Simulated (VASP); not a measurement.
Calculation: PBE GGA, VASP's PBE PAW potentials (set 64) (plane waves; VASP 6.6.1).

The input files of a VASP run:

### INCAR
```
GGA = PE   # PBE
SYSTEM = HfC
ENCUT = 600
ALGO = Normal   # blocked Davidson
EDIFF = 1E-7
LREAL = .FALSE.   # projection in real space or not
ISMEAR = 1   # Methfessel-Paxton
NELM = 100   # most electronic steps
ISIF = 2
LMAXMIX = 6
SIGMA = 0.1   # width (eV)
LCHARG = .FALSE.
LWAVE = .FALSE.
LASPH = .TRUE.   # aspherical one-centre terms
PREC = Accurate
```

### POSCAR
```
HfC
3.2864630
 -0.0141407200   0.7070359996   0.7070359996
  0.6928952796   0.0000000000   0.6928952796
  0.7070359996   0.7070359996  -0.0141407200
Hf C
1 1
direct
  0.0000000000   0.0000000000   0.0000000000
  0.5000000000   0.5000000000   0.5000000000
```

KPOINTS:
```
Automatic mesh
0
Gamma
12 12 12
0 0 0
```

POTCAR, in this order: Hf_pv C (PBE.64 set). Program: vasp_std.

The resulting files:

### OSZICAR
```
       N       E                     dE             d eps       ncg     rms          rms(c)
DAV:   1     0.277964580607E+02    0.27796E+02   -0.84884E+03  6160   0.136E+03
DAV:   2    -0.223060839343E+02   -0.50103E+02   -0.47648E+02  8043   0.231E+02
DAV:   3    -0.241846859745E+02   -0.18786E+01   -0.18598E+01  7920   0.340E+01
DAV:   4    -0.242007026832E+02   -0.16017E-01   -0.16003E-01  7483   0.337E+00
DAV:   5    -0.242009003423E+02   -0.19766E-03   -0.19764E-03  8047   0.306E-01    0.573E+01
DAV:   6    -0.211055062342E+02    0.30954E+01   -0.20392E+01  6889   0.232E+01    0.410E+01
DAV:   7    -0.210382512580E+02    0.67255E-01   -0.66746E-01  7155   0.624E+00    0.247E+01
DAV:   8    -0.210318128409E+02    0.64384E-02   -0.59803E-02  6997   0.244E+00    0.587E+00
DAV:   9    -0.210254028684E+02    0.64100E-02   -0.31373E-02  6985   0.106E+00    0.187E+00
DAV:  10    -0.210251700463E+02    0.23282E-03   -0.90964E-04  7325   0.263E-01    0.425E-01
DAV:  11    -0.210251587441E+02    0.11302E-04   -0.21286E-04  7124   0.105E-01    0.514E-02
DAV:  12    -0.210251567293E+02    0.20148E-05   -0.70526E-06  7154   0.243E-02    0.683E-02
DAV:  13    -0.210251559215E+02    0.80775E-06   -0.55823E-07  7441   0.742E-03    0.272E-03
DAV:  14    -0.210251559093E+02    0.12245E-07   -0.84544E-09  3659   0.967E-04
   1 F= -.21025156E+02 E0= -.21025115E+02  d E =-.123939E-03
```

OUTCAR:
```
------------------------ aborting loop because EDIFF is reached ----------------------------------------
  FORCE on cell =-STRESS in cart. coord.  units (eV):
  Direction    XX          YY          ZZ          XY          YZ          ZX
  --------------------------------------------------------------------------------------
  Total        0.0284090     -0.0538131      0.0284090     -0.0000000     -0.0000000      1.0927189
  in kB        1.8146797     -3.4374087      1.8146797     -0.0000000     -0.0000000     69.7994436
  external PRESSURE =       0.0639836 kB  Pullay stress =       0.0000000 kB
  volume of cell :       25.08
      direct lattice vectors                 reciprocal lattice vectors
    -0.046472953  2.323647652  2.323647652    -0.210959729  0.215178923  0.210959729
     2.277174699  0.000000000  2.277174699     0.219570330 -0.215178923  0.219570330
     2.323647652  2.323647652 -0.046472953     0.210959729  0.215178923 -0.210959729
 POSITION                                       TOTAL-FORCE (eV/Angst)
 -----------------------------------------------------------------------------------
      0.00000      0.00000      0.00000        -0.000000      0.000000      0.000000
      2.27717      2.32365      2.27717         0.000000     -0.000000     -0.000000
 -----------------------------------------------------------------------------------
    total drift:                                0.000000      0.000000      0.000000
  FREE ENERGIE OF THE ION-ELECTRON SYSTEM (eV)
  ---------------------------------------------------
  free  energy   TOTEN  =       -21.0251559093 eV

  energy  without entropy=      -21.0250319699  energy(sigma->0) =      -21.02511460
```
(Selected blocks of OUTCAR.)

File OUTCAR:
```
 val. band max:        5.9937475302   @ k =   0.4167   0.0000   0.4167

 cond. band min:       5.9981511394   @ k =   0.3333   0.4167  -0.0000


 Fermi energy:         5.9954746416

 k-point     1 :       0.0000    0.0000    0.0000
  band No.  band energies     occupation
      1     -23.6073      2.00000
      2     -23.5954      2.00000
      3     -23.5766      2.00000
      4      -6.3506      2.00000
      5       6.8428     -0.00000
      6       6.9632     -0.00000
      7       7.0821     -0.00000
      8       7.1168     -0.00000
      9       7.3135     -0.00000
     10       7.6544     -0.00000
     11       9.3854      0.00000

 k-point     2 :       0.0833    0.0000    0.0000
  band No.  band energies     occupation
      1     -23.6504      2.00000
      2     -23.6026      2.00000
      3     -23.5813      2.00000
      4      -6.1794      2.00000
      5       5.7318      2.00123
      6       6.1231     -0.07016
      7       6.3779     -0.00000
      8       7.5906     -0.00000
      9       7.9501     -0.00000
     10       7.9553     -0.00000
     11      10.1615      0.00000

 k-point     3 :       0.1667    0.0000    0.0000
  band No.  band energies     occupation
      1     -23.7757      2.00000
      2     -23.6124      2.00000
      3     -23.5943      2.00000
      4      -5.6896      2.00000
      5       4.2824      2.00000
      6       5.0725      2.00000
      7       5.3434      2.00000
      8       8.1244      0.00000
      9       8.4763      0.00000
     10       8.5090      0.00000
     11      11.7098      0.00000

 k-point     4 :       0.2500    0.0000    0.0000
  band No.  band energies     occupation
      1     -23.9423      2.00000
      2     -23.6252      2.00000
      3     -23.6119      2.00000
      4      -4.9469      2.00000
      5       2.8309      2.00000
      6       4.1703      2.00000
      7       4.4589      2.00000
      8       8.8828      0.00000
      9       9.0114      0.00000
...
```

Unless said otherwise, spin-orbit coupling is left out, though it shifts the bands of the heavy elements here.

The compound is HfC in the rock salt structure. This cell was strained or had an atom moved on purpose.
